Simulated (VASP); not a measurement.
# NbZnPd (NbZnPd in the AlB2 type) (P-6m2) in VASP: notebook

NbZnPd (NbZnPd in the AlB2 type) is run at these levels: PBE; tasks: single point, relaxation of cell and atoms.

Everything below comes from runs of VASP 6.6.1. Logs are shortened: lines on timing, memory, paths and dates and some standing lists are left out, and cuts for length are marked.

## Step 1: The cell of the first run

Symmetry: P-6m2, No. 187, hexagonal system. Conventional cell: a = 4.446 Å, b = 4.446 Å, c = 2.740 Å, α = 90.00°, β = 90.00°, γ = 120.00°. Within 3.6 Å of Nb (site symmetry -6m2) lie 2 Nb at 2.74 Å and 6 Pd at 2.91 Å and 6 Zn at 2.91 Å. Zn (site symmetry -6m2) has 3 Pd at 2.57 Å and 2 Zn at 2.74 Å and 6 Nb at 2.91 Å within 3.4 Å. Pd (site symmetry -6m2) has 3 Zn at 2.57 Å and 2 Pd at 2.74 Å and 6 Nb at 2.91 Å within 3.4 Å.

## Step 2: Single point, PBE

INCAR reads:

```
PREC = Accurate
ENCUT = 520
EDIFF = 1E-6
ISMEAR = 0
SIGMA = 0.1
LREAL = False
LASPH = True
NELM = 80
ALGO = Normal
ISIF = 2
LWAVE = False
LCHARG = False
GGA = PE
NBANDS = 24
```

KPOINTS reads:

```
Automatic mesh
0
Gamma
  9 9 10
```

POSCAR reads:

```
NbZnPd
1.0
    4.4463976258     -0.0000034262      0.0000000000
   -2.2231958457      3.8506950124      0.0000000000
    0.0000000000      0.0000000000      2.7397219514
Nb Zn Pd
1 1 1
Direct
    0.0000000000      0.0000000000      0.0000000000
    0.3333333333      0.6666666667      0.5000000000
    0.6666666667      0.3333333333      0.5000000000
```

Potentials or basis: VASP PAW PBE potentials, release 64 (Nb_sv, Zn, Pd).

Run with:

```
cat potpaw_PBE.64/Nb_sv/POTCAR potpaw_PBE.64/Zn/POTCAR potpaw_PBE.64/Pd/POTCAR > POTCAR
mpirun -np 1 vasp_std > vasp.out
```

OUTCAR:

```text
PREC = Accurate
   ENCUT = 520
   EDIFF = 1E-6
   ISMEAR = 0
   LREAL = False
   LASPH = True
   NELM = 80
   ISIF = 2
   GGA = PE

 ion  position               nearest neighbor table
   1  0.000  0.000  0.000-   2 2.91   3 2.91   2 2.91   3 2.91   3 2.91   3 2.91   2 2.91   2 2.91
                             3 2.91   3 2.91   2 2.91   2 2.91
   2  0.333  0.667  0.500-   3 2.57   3 2.57   3 2.57   1 2.91   1 2.91   1 2.91   1 2.91   1 2.91
                             1 2.91
   3  0.667  0.333  0.500-   2 2.57   2 2.57   2 2.57   1 2.91   1 2.91   1 2.91   1 2.91   1 2.91
                             1 2.91

  LATTYP: Found a hexagonal cell.
 ALAT       =     4.4463976258
 C/A-ratio  =     0.6161666549

  Lattice vectors:

 A1 = (   4.4463976258,  -0.0000034262,   0.0000000000)
 A2 = (  -2.2231958457,   3.8506950124,   0.0000000000)
 A3 = (   0.0000000000,   0.0000000000,   2.7397219514)

Analysis of symmetry for initial positions (statically):
=====================================================================
 Subroutine PRICEL returns:
 Original cell was already a primitive cell.

 Routine SETGRP: Setting up the symmetry group for a
 hexagonal supercell.

 Subroutine GETGRP returns: Found 12 space group operations
 (whereof 12 operations were pure point group operations)
 out of a pool of 24 trial point group operations.

The static configuration has the point symmetry D_3h.

Analysis of symmetry for dynamics (positions and initial velocities):
=====================================================================
 Subroutine PRICEL returns:
 Original cell was already a primitive cell.

 Routine SETGRP: Setting up the symmetry group for a
 hexagonal supercell.

 Subroutine GETGRP returns: Found 12 space group operations
 (whereof 12 operations were pure point group operations)
 out of a pool of 24 trial point group operations.

The dynamic configuration has the point symmetry D_3h.

 Subroutine INISYM returns: Found 12 space group operations
 (whereof 12 operations are pure point group operations),
 and found     1 'primitive' translations

----------------------------------------------------------------------------------------

                                     Primitive cell

  volume of cell :      46.9087

  direct lattice vectors                    reciprocal lattice vectors
     4.446397626 -0.000003426  0.000000000     0.224901264  0.129846574  0.000000000
    -2.223195846  3.850695012  0.000000000     0.000000200  0.259693495  0.000000000
     0.000000000  0.000000000  2.739721951     0.000000000  0.000000000  0.365000543
[... 87 lines left out ...]
   LREAL  =      F    real-space projection
   EDIFFG = 0.1E-04   stopping-criterion for IOM
   NSW    =      0    number of steps for IOM
   IBRION =     -1    ionic relax: 0-MD 1-quasi-New 2-CG
   NFREE  =      0    steps in history (QN), initial steepest desc. (CG)
   ISIF   =      2    stress and relaxation
   ISYM   =      2    0-nonsym 1-usesym 2-fastsym
   POTIM  = 0.5000    time-step for ionic-motion
   TEBEG  =    0.0;   TEEND  =   0.0 temperature during run
   PSTRESS=    0.0 pullay stress
   NELECT =      35.0000    total number of electrons
   NUPDOWN=      -1.0000    fix difference up-down
   EMIN   =  10.00;   EMAX   =-10.00  energy-range for DOS
   EFERMI =   0.00;   METHOD = LEGACY
   ISMEAR =     0;   SIGMA  =   0.10  broadening in eV -4-tet -1-fermi 0-gaus
   EFERMI_NEDOS =   21; number of points for ismear=-14 and -15
   IALGO  =     38    algorithm
   IMIX   =      4    mixing-type and parameters
     AMIX     =   0.40;   BMIX     =  1.00
     AMIX_MAG =   1.60;   BMIX_MAG =  1.00
  volume/ion in A,a.u.               =      15.64       105.52
  Fermi-wavevector in a.u.,A,eV,Ry     =   1.484840  2.805940 29.997435  2.204749
  Thomas-Fermi vector in A             =   2.598326
   LORBIT       =      0    0 simple, 1 ext, 2 COOP (PROOUT), +10 PAW based schemes
   GGA     = PE    functional components
   LHFCALC =     F    Hartree Fock is set to
   AEXX    =    0.0000 exact exchange contribution
   IVDW    =     0    specifies the selected vdW correction
   LEPSILON=     F    determine dielectric tensor
   LRPA    =     F    only Hartree local field effects (RPA)
 non-spin polarized calculation
 Gauss-broadening in eV      SIGMA  =   0.10
  energy-cutoff  :      520.00
  volume of cell :       46.91
 maximum number of plane-waves:      1290
 NGX is ok and might be reduce to    36
   NGX = 17   NGY = 17   NGZ = 11

 number of electron      34.9999978 magnetization

 Free energy of the ion-electron system (eV)
  ---------------------------------------------------
  ext. energy  EPLUGINS =         0.00000000
  ---------------------------------------------------
  free energy    TOTEN  =       -17.41528022 eV

  energy without entropy =      -17.40510211  energy(sigma->0) =      -17.41019116

 E-fermi :   8.7770     XC(G=0): -12.5514

 val. band max:        8.7303344412   @ k =   0.1111  -0.0000   0.5000
 cond. band min:       8.7801602364   @ k =   0.1111  -0.0000   0.4000
 fundamental gap:      0.0498257952
 Fermi energy:         8.7770293455

 k-point     1 :       0.0000    0.0000    0.0000
  band No.  band energies     occupation
      1     -46.3860      2.00000
      2     -22.5272      2.00000
      3     -22.5272      2.00000
      4     -21.5632      2.00000
      5       0.2832      2.00000
      6       1.1444      2.00000
[... 637 lines left out ...]
     23      18.8275      0.00000
     24      19.0741      0.00000

 [... further k-points ...]

------------------------ aborting loop because EDIFF is reached ----------------------------------------

  FORCE on cell =-STRESS in cart. coord.  units (eV):
  Direction    XX          YY          ZZ          XY          YZ          ZX
  --------------------------------------------------------------------------------------
  -------------------------------------------------------------------------------------
  Total        0.0228010      0.0228010     -0.0460063      0.0000000      0.0000000      0.0000000
  in kB        0.7787724      0.7787724     -1.5713538      0.0000000      0.0000000      0.0000000
  external PRESSURE =      -0.0046030 kB  Pullay stress =       0.0000000 kB

 VOLUME and BASIS-vectors are now :
 -----------------------------------------------------------------------------
  energy-cutoff  :      520.00
  volume of cell :       46.91
      direct lattice vectors                 reciprocal lattice vectors
     4.446397626 -0.000003426  0.000000000     0.224901264  0.129846574  0.000000000
    -2.223195846  3.850695012  0.000000000     0.000000200  0.259693495  0.000000000
     0.000000000  0.000000000  2.739721951     0.000000000  0.000000000  0.365000543

 POSITION                                       TOTAL-FORCE (eV/Angst)
 -----------------------------------------------------------------------------------
      0.00000      0.00000      0.00000         0.000000     -0.000000      0.000000
      0.00000      2.56713      1.36986         0.000000      0.000000      0.000000
      2.22320      1.28356      1.36986        -0.000000     -0.000000      0.000000
 -----------------------------------------------------------------------------------
    total drift:                               -0.000000      0.000000     -0.000000

  FREE ENERGIE OF THE ION-ELECTRON SYSTEM (eV)
  ---------------------------------------------------
  free  energy   TOTEN  =       -17.4152802163 eV

  energy  without entropy=      -17.4051021132  energy(sigma->0) =      -17.41019116
```

stdout:

```text
POSCAR found type information on POSCAR NbZnPd
 POSCAR found :  3 types and       3 ions
 scaLAPACK will be used
 LDA part: xc-table for (Slater+PW92), standard interpolation
 POSCAR, INCAR and KPOINTS ok, starting setup
 FFT: planning ... GRIDC
 FFT: planning ... GRID_SOFT
 FFT: planning ... GRID
 WAVECAR not read
 entering main loop
```

It took 28 s on 1 thread of Intel Xeon 6975P-C (Granite Rapids), shared host; peak memory 0.23 GiB.

What came out:

| Item | Value |
| --- | --- |
| Free energy | -17.4153 eV |
| Pressure | 0.0 GPa |
| Band gap on the k mesh | zero (an odd number of electrons rules out a gap without spin polarisation) |

Stress tensor (GPa, compression positive):
```
 0.08  0.00  0.00
 0.00  0.08  0.00
 0.00  0.00 -0.16
```

## Step 3: Relaxation of cell and atoms, PBE

INCAR reads:

```
SYSTEM = NbZnPd
PREC = Accurate
ENCUT = 600
EDIFF = 1E-6
ISMEAR = 0
SIGMA = 0.1
LREAL = .False.
LASPH = .True.
NELM = 80
ALGO = Normal
ISIF = 3
LWAVE = .False.
LCHARG = .False.
GGA = PE
IBRION = 2
NSW = 100
EDIFFG = -0.005
```

KPOINTS reads:

```
regular mesh
0
Gamma
  9 9 10
  0 0 0
```

POSCAR reads:

```
NbZnPd
1.0
    4.4609441982     -0.0000034374      0.0000000000
   -2.2304691222      3.8632927192      0.0000000000
    0.0000000000      0.0000000000      2.7174041362
Nb Zn Pd
1 1 1
Direct
    0.0000000000      0.0000000000      0.0000000000
    0.3333333333      0.6666666667      0.5000000000
    0.6666666667      0.3333333333      0.5000000000
```

Potentials or basis: VASP PAW PBE potentials, release 64 (Nb_sv, Zn, Pd).

Run with:

```
cat potpaw_PBE.64/Nb_sv/POTCAR potpaw_PBE.64/Zn/POTCAR potpaw_PBE.64/Pd/POTCAR > POTCAR
mpirun -np 1 vasp_std > vasp.out
```

Run time: 1.7 min. Hardware: 1 thread of Intel Xeon 6975P-C (Granite Rapids), shared host; peak memory 0.26 GiB.

It converged, with:

```
Free energy                           : -17.4149 eV
Relaxed volume                        : 15.64 Å³/atom
Relaxed cell                          : a = 4.448 Å, b = 4.448 Å, c = 2.738 Å, α = 90.00°, β = 90.00°, γ = 120.00°
Space group after relaxing (to 0.1 Å) : P-6m2 (No. 187)
Energy gained by relaxing             : 0.9 meV/atom
Ionic steps                           : 5
Pressure after relaxing               : 0.0 GPa
Band gap on the k mesh                : zero (an odd number of electrons rules out a gap without spin polarisation)
```

Step by step:
| step | energy change (eV) | largest force (eV/Å) | pressure (GPa) | volume (Å³) |
| --- | --- | --- | --- | --- |
| 1 | 0.0000 | 0.0000 | 0.36 | 46.83 |
| 2 | -0.0023 | 0.0000 | -0.52 | 47.07 |
| 3 | -0.0025 | 0.0000 | -0.40 | 47.02 |
| 4 | -0.0025 | 0.0000 | 0.42 | 46.80 |
| 5 | -0.0026 | 0.0000 | 0.00 | 46.91 |

Final structure:
```
Nb Zn Pd
1.0
     4.44775    0.00000    0.00000
    -2.22387    3.85187    0.00000
     0.00000    0.00000    2.73823
Nb Zn Pd
1 1 1
Direct
  0.00000 0.00000 0.00000
  0.33333 0.66667 0.50000
  0.66667 0.33333 0.50000
```

Levels at points of the mesh, in eV from the Fermi level:
| k point | band 16 | band 17 | band 18 | band 19 | band 20 | band 21 |
| --- | --- | --- | --- | --- | --- | --- |
| (0.00, 0.00, 0.00) | -1.95 | -1.70 | -1.70 | 3.13 | 3.13 | 3.78 |
| (0.00, 0.00, 0.50) | 0.17 | 0.17 | 0.72 | 1.74 | 1.74 | 5.53 |
